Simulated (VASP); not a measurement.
These are PBE GGA, VASP's PBE PAW potentials (set 64) (plane waves; VASP 6.6.1) values and carry that method's errors.

VASP input:

### INCAR
```
SYSTEM = Tb
PREC = Accurate; ENCUT = 480; LREAL = F
LASPH = T
EDIFF = 1E-7; NELM = 100; ALGO = Normal
LMAXMIX = 6
ISMEAR = 1; SIGMA = 0.1
GGA = PE
IBRION = 2; NSW = 40; ISIF = 3
EDIFFG = -0.01; PSTRESS = 100
LWAVE = F; LCHARG = F
```

### POSCAR
```
Tb
1
    1.6930627134    -2.9324700227     0.0000000000
    1.6930627134     2.9324700227    -0.0000000000
    0.0000000000    -0.0000000000     5.3970620649
Tb
2
Direct
  0.3333330000   0.6666670000   0.2500000000
  0.6666670000   0.3333330000   0.7500000000
```

**KPOINTS**
```
Automatic mesh
0
Gamma
10 10 6
0 0 0
```

POTCAR, in this order: Tb_3 (PBE.64 set). Program: vasp_std.

The 4f electrons are frozen in the core of the lanthanide potential, so the 4f levels and their magnetism are missing.

Task: What does the run give for the energy per atom (σ→0) and band gap (on the k-mesh)?

Result: 
```json
{
  "energy per atom (σ→0)": "-4.403 eV/atom",
  "band gap (on the k-mesh)": "none (metal, semimetal or under 0.01 eV)"
}
```

OSZICAR:
```
...
DAV:   8    -0.880543519034E+01    0.28088E-03   -0.20254E-03  1666   0.381E-01    0.727E-02
DAV:   9    -0.880543431486E+01    0.87548E-06   -0.19838E-04  1731   0.114E-01    0.276E-02
DAV:  10    -0.880542793031E+01    0.63845E-05   -0.25535E-05  1636   0.397E-02    0.271E-02
DAV:  11    -0.880542861574E+01   -0.68543E-06   -0.24359E-06  1631   0.125E-02    0.184E-03
DAV:  12    -0.880542885205E+01   -0.23631E-06   -0.26094E-07  1403   0.432E-03    0.308E-03
DAV:  13    -0.880542875095E+01    0.10110E-06   -0.33291E-08   853   0.156E-03    0.633E-04
DAV:  14    -0.880542873846E+01    0.12496E-07   -0.46268E-09   863   0.611E-04
   1 F= -.54605263E+01 E0= -.54607315E+01  d E =-.546053E+01
```

The compound is Tb in the hcp structure. It was relaxed first under an external pressure of 10 GPa. F and E0 in the last line of OSZICAR include the pressure–volume term; the energy per atom doesn't.
